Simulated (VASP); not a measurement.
Output of a VASP run:

File OUTCAR:
```
 ion  position               nearest neighbor table
   1  0.250  0.250  0.250-   3 2.88   3 2.88   3 2.88   3 2.88   2 3.33   2 3.33   2 3.33   2 3.33
                             2 3.33   2 3.33
   2  0.750  0.750  0.750-   3 2.88   3 2.88   3 2.88   3 2.88   1 3.33   1 3.33   1 3.33   1 3.33
                             1 3.33   1 3.33
   3  0.000  0.000  0.000-   2 2.88   2 2.88   2 2.88   1 2.88   2 2.88   1 2.88   1 2.88   1 2.88
  LATTYP: Found a face centered cubic cell.
 ALAT       =     6.6575540000
 Subroutine PRICEL returns:
 Original cell was already a primitive cell.
 Subroutine GETGRP returns: Found 48 space group operations
The static configuration has the point symmetry O_h .
The dynamic configuration has the point symmetry O_h .
 Subroutine INISYM returns: Found 48 space group operations
 Subroutine IBZKPT returns following result:
 Found     16 irreducible k-points:

 Following reciprocal coordinates:
            Coordinates               Weight
  0.000000  0.000000  0.000000      1.000000
  0.166667  0.000000  0.000000      8.000000
  0.333333  0.000000  0.000000      8.000000
  0.500000  0.000000  0.000000      4.000000
  0.166667  0.166667  0.000000      6.000000
  0.333333  0.166667  0.000000     24.000000
  0.500000  0.166667  0.000000     24.000000
 -0.333333  0.166667  0.000000     24.000000
 -0.166667  0.166667  0.000000     12.000000
  0.333333  0.333333  0.000000      6.000000
  0.500000  0.333333  0.000000     24.000000
 -0.333333  0.333333  0.000000     12.000000
  0.500000  0.500000  0.000000      3.000000
  0.500000  0.333333  0.166667     24.000000
 -0.333333  0.333333  0.166667     24.000000
 -0.333333  0.500000  0.166667     12.000000
 Subroutine IBZKPT_HF returns following result:
   k-points           NKPTS =     16   k-points in BZ     NKDIM =     16   number of bands    NBANDS=     13
   number of dos      NEDOS =    301   number of ions     NIONS =      3
   total plane-waves  NPLWV =  21952
   dimension x,y,z NGX =    28 NGY =   28 NGZ =   28
   dimension x,y,z NGXF=    56 NGYF=   56 NGZF=   56
   ions per type =               2   1
   PREC   = accura    normal or accurate (medium, high low for compatibility)
   ISTART =      0    job   : 0-new  1-cont  2-samecut
   ICHARG =      2    charge: 1-file 2-atom 10-const
   ISPIN  =      1    spin polarized calculation?
   LNONCOLLINEAR =      F non collinear calculations
   LSORBIT =      F    spin-orbit coupling
   INIWAV =      1    electr: 0-lowe 1-rand  2-diag
   ENCUT  =  300.0 eV  22.05 Ry    4.70 a.u.   6.65  6.65  6.65*2*pi/ulx,y,z
   NELM   =    100;   NELMIN=  2; NELMDL= -5     # of ELM steps
   EDIFF  = 0.1E-07   stopping-criterion for ELM
   LREAL  =      F    real-space projection
   NLSPLINE    = F    spline interpolate recip. space projectors
   LMAXMIX     =    4 max onsite mixed and CHGCAR
   VOSKOWN=      0    Vosko Wilk Nusair interpolation
   EDIFFG = 0.1E-06   stopping-criterion for IOM
   NSW    =      1    number of steps for IOM
   NBLOCK =      1;   KBLOCK =      1    inner block; outer block
   IBRION =      8    ionic relax: 0-MD 1-quasi-New 2-CG
   NFREE  =      0    steps in history (QN), initial steepest desc. (CG)
   ISIF   =      2    stress and relaxation
   ISYM   =      2    0-nonsym 1-usesym 2-fastsym
   TEIN   =    0.0    initial temperature
   TEBEG  =    0.0;   TEEND  =   0.0 temperature during run
   SMASS  =  -3.00    Nose mass-parameter (am)
   PSTRESS=    0.0 pullay stress
   NELECT =      18.0000    total number of electrons
   EFERMI =   0.00;   METHOD = LEGACY
   ISMEAR =     0;   SIGMA  =   0.27  broadening in eV -4-tet -1-fermi 0-gaus
   IALGO  =     38    algorithm
   LDIAG  =      T    sub-space diagonalisation (order eigenvalues)
   IMIX   =      4    mixing-type and parameters
     AMIX     =   0.40;   BMIX     =  1.00
     AMIX_MAG =   1.60;   BMIX_MAG =  1.00
     AMIN     =   0.10
   GGA     = PE    functional components
   VOSKOWN =     0    Vosko Wilk Nusair interpolation
   LHFCALC =     F    Hartree Fock is set to
   LHFONE  =     F    Hartree Fock one center treatment
...
```

OUTCAR:
```


   1 f  =    6.833599 THz    42.936767 2PiTHz  227.944316 cm-1    28.261481 meV

   2 f  =    6.833599 THz    42.936767 2PiTHz  227.944316 cm-1    28.261481 meV

   3 f  =    6.833599 THz    42.936767 2PiTHz  227.944316 cm-1    28.261481 meV

   4 f  =    6.207053 THz    39.000061 2PiTHz  207.044986 cm-1    25.670295 meV

   5 f  =    6.207053 THz    39.000061 2PiTHz  207.044986 cm-1    25.670295 meV

   6 f  =    6.207053 THz    39.000061 2PiTHz  207.044986 cm-1    25.670295 meV

   7 f/i=    0.003633 THz     0.022826 2PiTHz    0.121180 cm-1     0.015024 meV

   8 f/i=    0.003633 THz     0.022826 2PiTHz    0.121180 cm-1     0.015024 meV

   9 f/i=    0.003633 THz     0.022826 2PiTHz    0.121180 cm-1     0.015024 meV

 ELASTIC MODULI CONTR FROM IONIC RELAXATION (kBar)
 Direction    XX          YY          ZZ          XY          YZ          ZX
 --------------------------------------------------------------------------------
 XX          -0.0000     -0.0000     -0.0000      0.0000     -0.0000      0.0000
 YY          -0.0000     -0.0000     -0.0000      0.0000      0.0000     -0.0000
 ZZ          -0.0000     -0.0000     -0.0000     -0.0000      0.0000      0.0000
 XY           0.0000      0.0000     -0.0000   -104.8840      0.0000      0.0000
 YZ          -0.0000      0.0000      0.0000      0.0000   -104.8840      0.0000
 ZX           0.0000     -0.0000      0.0000      0.0000      0.0000   -104.8840
 --------------------------------------------------------------------------------
```
(Selected blocks of OUTCAR.)

### POSCAR
```
Mg2Sn
1
    0.0000000000     3.3287770000     3.3287770000
    3.3287770000     0.0000000000     3.3287770000
    3.3287770000     3.3287770000     0.0000000000
Mg Sn
2 1
Direct
  0.2500000000   0.2500000000   0.2500000000
  0.7500000000   0.7500000000   0.7500000000
  0.0000000000   0.0000000000   0.0000000000
```

Problem. Reconstruct the remaining input files.

Solution. Several could match; the one computed here: the input of the run itself, PBE GGA, plane waves, VASP's PBE PAW potentials (set 64).

INCAR:
```
SYSTEM=Mg2Sn
PREC=Accurate; ENCUT=300; LREAL=.FALSE.
LASPH=.TRUE.
EDIFF=1E-8; NELM=100; ALGO=Normal
LMAXMIX=4
ISMEAR=0; SIGMA=0.272
GGA=PE
IBRION=8; NSW=1; ISIF=2
LWAVE=.FALSE.; LCHARG=.FALSE.
LEPSILON=.FALSE.
```

**KPOINTS**
```
Automatic mesh
0
Gamma
6 6 6
0 0 0
```

POTCAR, in this order: Mg Sn_d (PBE.64 set). Program: vasp_std.

At this cut-off the stress carries a Pulay error, which pulls relaxed volumes low.

The structure comes from a computed database's Mg2Sn entry; how it stands against other phases isn't given here. The cell was not relaxed at this level. The run is one of a series of settings (EDIFF = 1E-8, IBRION = 8, LEPSILON = .FALSE., NSW = 1 against the base run), some of them coarse on purpose.
